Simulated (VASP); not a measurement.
# Si4Br in VASP: work function with PBE

Aim: the work function of Si4Br with PBE.

Everything below comes from runs of VASP 6.6.1. Logs are shortened: lines on timing, memory, paths and dates and some standing lists are left out, and cuts for length are marked.

## Step 1: The structure

The cell holds a slab with vacuum, 10 atoms: a = 3.867 Å, b = 3.867 Å, c = 36.761 Å, α = 90.00°, β = 90.00°, γ = 120.00°.

The cell was built by a generator and needn't be a form met in nature.

## Step 2: Work function, PBE

The input, INCAR:

```
SYSTEM = Si4Br
  ALGO = Normal
  DIPOL = 0.5 0.5 0.500
  EDIFF = 1E-7
  ENCUT = 520
  GGA = PE
  IDIPOL = 3
  ISIF = 2
  ISMEAR = 0
  KPAR = 4
  LASPH = .TRUE.
  LCHARG = .TRUE.
  LDIPOL = .TRUE.
  LREAL = .FALSE.
  LVACPOTAV = .TRUE.
  LVHAR = .TRUE.
  LWAVE = .FALSE.
  NELM = 100
  PREC = Accurate
  SIGMA = 0.03
```

The input, KPOINTS:

```
k-points
0
G
  8 8 1
  0 0 0
```

The input, POSCAR:

```
Si4Br                                   
1.0
    3.8668983000      0.0000000000      0.0000000000
   -1.9334491000      3.3488322000      0.0000000000
    0.0000000000      0.0000000000     36.7612019600
  Si              Br            
     8     2
Direct
     0.0000000000000000    0.0000000000000000    0.3609943521759799
     0.6666669999999968    0.3333330000000032    0.3819058623577271
     0.6666669999999968    0.3333330000000032    0.4463547527854537
     0.3333330000000032    0.6666669999999968    0.4678197154096752
     0.3333330000000032    0.6666669999999968    0.5321830145903232
     0.0000000000000000    0.0000000000000000    0.5536479872145458
     0.0000000000000000    1.0000000000000000    0.6180941376422727
     0.6666669999999968    0.3333330000000032    0.6390056478240204
     0.6666669999999968    0.3333330000000032    0.7000148298113493
     0.0000000000000000    0.0000000000000000    0.2999851701886507
```

Potentials or basis: VASP PAW PBE potentials, release 64 (Si, Br).

Run with:

```sh
> cat potpaw_PBE.64/Si/POTCAR potpaw_PBE.64/Br/POTCAR > POTCAR
> mpirun -np 4 vasp_std > vasp.out
```

OUTCAR:

```text
SYSTEM = Si4Br
   EDIFF = 1E-7
   ENCUT = 520
   GGA = PE
   ISIF = 2
   ISMEAR = 0
   LASPH = .TRUE.
   LREAL = .FALSE.
   NELM = 100
   PREC = Accurate

 ion  position               nearest neighbor table
   1  0.000  0.000  0.361-  10 2.24   2 2.36   2 2.36   2 2.36
   2  0.667  0.333  0.382-   1 2.36   1 2.36   1 2.36   3 2.37
   3  0.667  0.333  0.446-   4 2.37   4 2.37   4 2.37   2 2.37
   4  0.333  0.667  0.468-   5 2.37   3 2.37   3 2.37   3 2.37
   5  0.333  0.667  0.532-   4 2.37   6 2.37   6 2.37   6 2.37
   6  0.000  0.000  0.554-   5 2.37   5 2.37   5 2.37   7 2.37
   7  0.000  0.000  0.618-   8 2.36   8 2.36   8 2.36   6 2.37
   8  0.667  0.333  0.639-   9 2.24   7 2.36   7 2.36   7 2.36
   9  0.667  0.333  0.700-   8 2.24
  10  0.000  0.000  0.300-   1 2.24

  LATTYP: Found a hexagonal cell.
 ALAT       =     3.8668983000
 C/A-ratio  =     9.5066379067

  Lattice vectors:

 A1 = (   3.8668983000,   0.0000000000,   0.0000000000)
 A2 = (  -1.9334491000,   3.3488322000,   0.0000000000)
 A3 = (   0.0000000000,   0.0000000000,  36.7612019600)

Analysis of symmetry for initial positions (statically):
=====================================================================
 Subroutine PRICEL returns:
 Original cell was already a primitive cell.

 Routine SETGRP: Setting up the symmetry group for a
 hexagonal supercell.

 Subroutine GETGRP returns: Found 12 space group operations
 (whereof  6 operations were pure point group operations)
 out of a pool of 24 trial point group operations.

The static configuration has the point symmetry C_3v.
 The point group associated with its full space group is D_3d.

Analysis of symmetry for dynamics (positions and initial velocities):
=====================================================================
 Subroutine PRICEL returns:
 Original cell was already a primitive cell.

 Routine SETGRP: Setting up the symmetry group for a
 hexagonal supercell.

 Subroutine GETGRP returns: Found 12 space group operations
 (whereof  6 operations were pure point group operations)
 out of a pool of 24 trial point group operations.

The dynamic configuration has the point symmetry C_3v.
 The point group associated with its full space group is D_3d.

 Subroutine INISYM returns: Found 12 space group operations
 (whereof  6 operations are pure point group operations),
 and found     1 'primitive' translations

----------------------------------------------------------------------------------------

                                     Primitive cell

  volume of cell :     476.0426

  direct lattice vectors                    reciprocal lattice vectors
     3.866898300  0.000000000  0.000000000     0.258605198  0.149305775  0.000000000
    -1.933449100  3.348832200  0.000000000     0.000000000  0.298611558  0.000000000
     0.000000000  0.000000000 36.761201960     0.000000000  0.000000000  0.027202593

  length of vectors
     3.866898300  3.866898308 36.761201960     0.298611558  0.298611558  0.027202593

  position of ions in fractional coordinates (direct lattice)
     0.000000000  0.000000000  0.360994352
     0.666667000  0.333333000  0.381905862
     0.666667000  0.333333000  0.446354753
     0.333333000  0.666667000  0.467819715
     0.333333000  0.666667000  0.532183015
     0.000000000  0.000000000  0.553647987
     0.000000000  0.000000000  0.618094138
     0.666667000  0.333333000  0.639005648
     0.666667000  0.333333000  0.700014830
     0.000000000  0.000000000  0.299985170

  ion indices of the primitive-cell ions
   primitive index   ion index
                 1           1
                 2           2
                 3           3
                 4           4
                 5           5
                 6           6
                 7           7
                 8           8
                 9           9
                10          10

----------------------------------------------------------------------------------------

 KPOINTS: k-points

Automatic generation of k-mesh.
 Grid dimensions read from file:
 generate k-points for:    8    8    1

 Generating k-lattice:

  Cartesian coordinates                     Fractional coordinates (reciprocal lattice)
     0.032325650  0.018663222  0.000000000     0.125000000  0.000000000  0.000000000
     0.000000000  0.037326445  0.000000000     0.000000000  0.125000000  0.000000000
     0.000000000  0.000000000  0.027202593     0.000000000  0.000000000  1.000000000

  Length of vectors
     0.037326445  0.037326445  0.027202593

  Shift w.r.t. Gamma in fractional coordinates (k-lattice)
     0.000000000  0.000000000  0.000000000

 Subroutine IBZKPT returns following result:
 ===========================================

 Found     10 irreducible k-points:

 Following reciprocal coordinates:
            Coordinates               Weight
  0.000000  0.000000  0.000000      1.000000
  0.125000 -0.000000  0.000000      6.000000
  0.250000 -0.000000  0.000000      6.000000
  0.375000  0.000000  0.000000      6.000000
  0.500000 -0.000000  0.000000      3.000000
  0.125000  0.125000  0.000000      6.000000
  0.250000  0.125000  0.000000     12.000000
  0.375000  0.125000  0.000000     12.000000
  0.250000  0.250000  0.000000      6.000000
  0.375000  0.250000  0.000000      6.000000
   k-points           NKPTS =     10   k-points in BZ     NKDIM =     10   number of bands    NBANDS=     29
   number of dos      NEDOS =    301   number of ions     NIONS =     10
   total plane-waves  NPLWV = 252000
   dimension x,y,z NGX =    30 NGY =   30 NGZ =  280
   dimension x,y,z NGXF=    60 NGYF=   60 NGZF=  560
   ions per type =               8   2
   NGX,Y,Z   is equivalent  to a cutoff of  12.90, 12.90, 12.66 a.u.
   NGXF,Y,Z  is equivalent  to a cutoff of  25.80, 25.80, 25.32 a.u.
 SYSTEM =  Si4Br
   PREC   = accura    normal or accurate (medium, high low for compatibility)
   ISTART =      0    job   : 0-new  1-cont  2-samecut
   ICHARG =      2    charge: 1-file 2-atom 10-const
   ISPIN  =      1    spin polarized calculation?
   LNONCOLLINEAR =      F non collinear calculations
   LSORBIT =      F    spin-orbit coupling
   LASPH  =      T    aspherical Exc in radial PAW
   ENCUT  =  520.0 eV  38.22 Ry    6.18 a.u.   7.19  7.19 68.35*2*pi/ulx,y,z
   NELM   =    100;   NELMIN=  2; NELMDL= -5     # of ELM steps
   EDIFF  = 0.1E-06   stopping-criterion for ELM
   LREAL  =      F    real-space projection
   EDIFFG = 0.1E-05   stopping-criterion for IOM
   NSW    =      0    number of steps for IOM
   IBRION =     -1    ionic relax: 0-MD 1-quasi-New 2-CG
   NFREE  =      0    steps in history (QN), initial steepest desc. (CG)
   ISIF   =      2    stress and relaxation
   ISYM   =      2    0-nonsym 1-usesym 2-fastsym
   POTIM  = 0.5000    time-step for ionic-motion
   TEBEG  =    0.0;   TEEND  =   0.0 temperature during run
   PSTRESS=    0.0 pullay stress
   NELECT =      46.0000    total number of electrons
   NUPDOWN=      -1.0000    fix difference up-down
   EMIN   =  10.00;   EMAX   =-10.00  energy-range for DOS
   EFERMI =   0.00;   METHOD = LEGACY
   ISMEAR =     0;   SIGMA  =   0.03  broadening in eV -4-tet -1-fermi 0-gaus
   EFERMI_NEDOS =   21; number of points for ismear=-14 and -15
   IALGO  =     38    algorithm
   IMIX   =      4    mixing-type and parameters
     AMIX     =   0.40;   BMIX     =  1.00
     AMIX_MAG =   1.60;   BMIX_MAG =  1.00
  volume/ion in A,a.u.               =      47.60       321.25
  Fermi-wavevector in a.u.,A,eV,Ry     =   0.751240  1.419638  7.678609  0.564362
  Thomas-Fermi vector in A             =   1.848176
   LORBIT       =      0    0 simple, 1 ext, 2 COOP (PROOUT), +10 PAW based schemes
   GGA     = PE    functional components
   LHFCALC =     F    Hartree Fock is set to
   AEXX    =    0.0000 exact exchange contribution
   IVDW    =     0    specifies the selected vdW correction
   LEPSILON=     F    determine dielectric tensor
   LRPA    =     F    only Hartree local field effects (RPA)
 non-spin polarized calculation
 Gauss-broadening in eV      SIGMA  =   0.03
  energy-cutoff  :      520.00
  volume of cell :      476.04
 maximum number of plane-waves:     12871
 NGX is ok and might be reduce to    30
   NGX = 15   NGY = 15   NGZ =137

 number of electron      45.9999998 magnetization

 dipolmoment           0.000000      0.000000     -0.000848 electrons x Angstroem

 Free energy of the ion-electron system (eV)
  ---------------------------------------------------
  ext. energy  EPLUGINS =         0.00000000
  ---------------------------------------------------
  free energy    TOTEN  =       -48.39664799 eV

  energy without entropy =      -48.39664799  energy(sigma->0) =      -48.39664799

 E-fermi :  -0.6210     XC(G=0):  -4.5430

 val. band max:       -0.7709418685   @ k =   0.0000   0.0000   0.0000
 cond. band min:       0.0651480134   @ k =   0.5000  -0.0000   0.0000
 fundamental gap:      0.8360898819
 Fermi energy:        -0.6209601361

 k-point     1 :       0.0000    0.0000    0.0000
  band No.  band energies     occupation
      1     -15.9350      2.00000
      2     -15.9231      2.00000
      3     -12.4490      2.00000
      4     -11.9492      2.00000
      5     -11.2429      2.00000
      6     -10.5931      2.00000
[... 21 lines left out ...]
     28       2.0524      0.00000
     29       2.0524      0.00000

 k-point     2 :       0.1250   -0.0000    0.0000
  band No.  band energies     occupation
      1     -15.8909      2.00000
      2     -15.8791      2.00000
      3     -12.2726      2.00000
      4     -11.7779      2.00000
      5     -11.0757      2.00000
      6     -10.4215      2.00000
[... 21 lines left out ...]
     28       2.0140      0.00000
     29       2.4227      0.00000

 k-point     3 :       0.2500   -0.0000    0.0000
  band No.  band energies     occupation
      1     -15.7815      2.00000
      2     -15.7696      2.00000
      3     -11.7545      2.00000
      4     -11.2763      2.00000
      5     -10.5885      2.00000
      6      -9.9221      2.00000
[... 21 lines left out ...]
     28       2.0226      0.00000
     29       2.4957      0.00000

 k-point     4 :       0.3750    0.0000    0.0000
  band No.  band energies     occupation
      1     -15.6673      2.00000
      2     -15.6554      2.00000
      3     -10.9493      2.00000
      4     -10.5129      2.00000
      5      -9.8738      2.00000
      6      -9.2035      2.00000
[... 149 lines left out ...]
     28       1.8063      0.00000
     29       2.1495      0.00000

 k-point     9 :       0.2500    0.2500    0.0000
  band No.  band energies     occupation
      1     -15.6195      2.00000
      2     -15.6077      2.00000
      3     -10.4791      2.00000
      4     -10.0726      2.00000
      5      -9.4717      2.00000
      6      -8.7741      2.00000
[... 21 lines left out ...]
     28       3.1564      0.00000
     29       3.4468      0.00000

 k-point    10 :       0.3750    0.2500    0.0000
  band No.  band energies     occupation
      1     -15.5850      2.00000
      2     -15.5731      2.00000
      3      -9.7552      2.00000
      4      -9.5625      2.00000
      5      -9.2498      2.00000
      6      -8.5300      2.00000
[... 21 lines left out ...]
     28       2.6161      0.00000
     29       3.3608      0.00000

------------------------ aborting loop because EDIFF is reached ----------------------------------------

 vacuum level on the upper side and lower side of the slab       (xc-potential included)        -0.124        -0.115

  FORCE on cell =-STRESS in cart. coord.  units (eV):
  Direction    XX          YY          ZZ          XY          YZ          ZX
  --------------------------------------------------------------------------------------
  -------------------------------------------------------------------------------------
  Total        1.5111561      1.5111562      0.0495947      0.0000000      0.0000000     -0.0000000
  in kB        5.0859733      5.0859735      0.1669169      0.0000001      0.0000000     -0.0000000
  external PRESSURE =       3.4462879 kB  Pullay stress =       0.0000000 kB

 VOLUME and BASIS-vectors are now :
 -----------------------------------------------------------------------------
  energy-cutoff  :      520.00
  volume of cell :      476.04
      direct lattice vectors                 reciprocal lattice vectors
     3.866898300  0.000000000  0.000000000     0.258605198  0.149305775  0.000000000
    -1.933449100  3.348832200  0.000000000     0.000000000  0.298611558  0.000000000
     0.000000000  0.000000000 36.761201960     0.000000000  0.000000000  0.027202593

 POSITION                                       TOTAL-FORCE (eV/Angst)
 -----------------------------------------------------------------------------------
      0.00000      0.00000     13.27059        -0.000000      0.000000     -0.007052
      1.93345      1.11628     14.03932        -0.000000     -0.000000     -0.000518
      1.93345      1.11628     16.40854        -0.000000      0.000000      0.004907
     -0.00000      2.23256     17.19762        -0.000000      0.000000      0.001648
     -0.00000      2.23256     19.56369         0.000000     -0.000000     -0.001648
      0.00000      0.00000     20.35277         0.000000     -0.000000     -0.004907
      0.00000      0.00000     22.72188         0.000000      0.000000      0.000518
      1.93345      1.11628     23.49062         0.000000     -0.000000      0.007052
      1.93345      1.11628     25.73339        -0.000000      0.000000      0.001060
      0.00000      0.00000     11.02782         0.000000     -0.000000     -0.001060
 -----------------------------------------------------------------------------------
    total drift:                               -0.001459      0.000843     -0.039898

  FREE ENERGIE OF THE ION-ELECTRON SYSTEM (eV)
  ---------------------------------------------------
  free  energy   TOTEN  =       -48.3966479948 eV

  energy  without entropy=      -48.3966479948  energy(sigma->0) =      -48.39664799

 vacuum level on the upper side and lower side of the slab         4.576         4.588
```

It took 1.8 min on 4 MPI ranks of Intel Xeon Platinum 8488C (Sapphire Rapids), shared host; peak memory 0.56 GiB.

What came out:

```yaml
Free_energy: -48.3966 eV
Largest_force: 0.007 eV/Å
Band_gap_on_the_k_mesh: 0.84 eV, indirect (least direct gap 1.48 eV)
Ionisation_potential_of_the_upper_face: 5.35 eV
```

Forces in eV/Å, atoms in the order of the input:
```
Si   0.000  0.000 -0.007
Si   0.000  0.000 -0.001
Si   0.000  0.000  0.005
Si   0.000  0.000  0.002
Si   0.000  0.000 -0.002
Si   0.000  0.000 -0.005
Si   0.000  0.000  0.001
Si   0.000  0.000  0.007
Br   0.000  0.000  0.001
Br   0.000  0.000 -0.001
```
